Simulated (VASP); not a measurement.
Write the native input for VASP 6.6.1 that does the following.

```
Task                   : single point
Functional             : PBE
Potentials or basis    : VASP PAW PBE potentials, release 64 (Hf_pv, Zn, B)
Cutoff                 : 520 eV
k mesh                 : 3 × 5 × 5
Occupations            : gaussian, width 0.1 eV
Spin                   : no spin polarisation
Dipole correction      : no
Further INCAR settings : ALGO = Fast; EDIFF = 1e-06; NBANDS = 26
```

The structure of Hf2ZnB (a cell with a defect) lies in POSCAR:

```
Hf2ZnB
1.0
   -2.3915650000      4.7061410000      2.2976860000
    2.4044320000     -0.0417910000      2.3941350000
    2.4112260000      2.3871930000     -0.0485840000
Hf Zn B
2 1 1
Direct
    0.2762238852      0.7502350169      0.5137425086
    0.7415633983      0.2311045962      0.5062456950
    0.0216461491     -0.0434517390      1.0182102069
    0.5192072855      0.4886594146     -0.0436580236
```

The cell was built by a generator and needn't be a form met in nature.

One way to write it, as run:

INCAR

```
SYSTEM = Hf2ZnB
  ALGO = Fast
  EDIFF = 1E-6
  ENCUT = 520
  GGA = PE
  ISIF = 2
  ISMEAR = 0
  LASPH = .TRUE.
  LCHARG = .TRUE.
  LELF = .TRUE.
  LREAL = .FALSE.
  LVHAR = .TRUE.
  LWAVE = .FALSE.
  NBANDS = 26
  NELM = 100
  PREC = Accurate
  SIGMA = 0.1
```

KPOINTS

```
k-points
0
G
  3 5 5
  0 0 0
```

Potentials or basis: VASP PAW PBE potentials, release 64 (Hf_pv, Zn, B).

The run is started by

```bash
$ cat potpaw_PBE.64/Hf_pv/POTCAR potpaw_PBE.64/Zn/POTCAR potpaw_PBE.64/B/POTCAR > POTCAR
$ mpirun -np 1 vasp_std > vasp.out
```

Results of the run:

```json
{
  "Pressure": "41.9 GPa",
  "Largest force": "5.230 eV/Å",
  "Band gap on the k mesh": "none (metal or under the smearing width)"
}
```

Caveat: the k mesh is coarse (spacing up to 0.45 Å⁻¹), so the values aren't converged; the pressure on the cell as given is tens of GPa.

It took 53 s on 1 thread of Intel(R) Xeon(R) Platinum 8488C (Sapphire Rapids), on a shared host, peak memory 0.22 GiB.
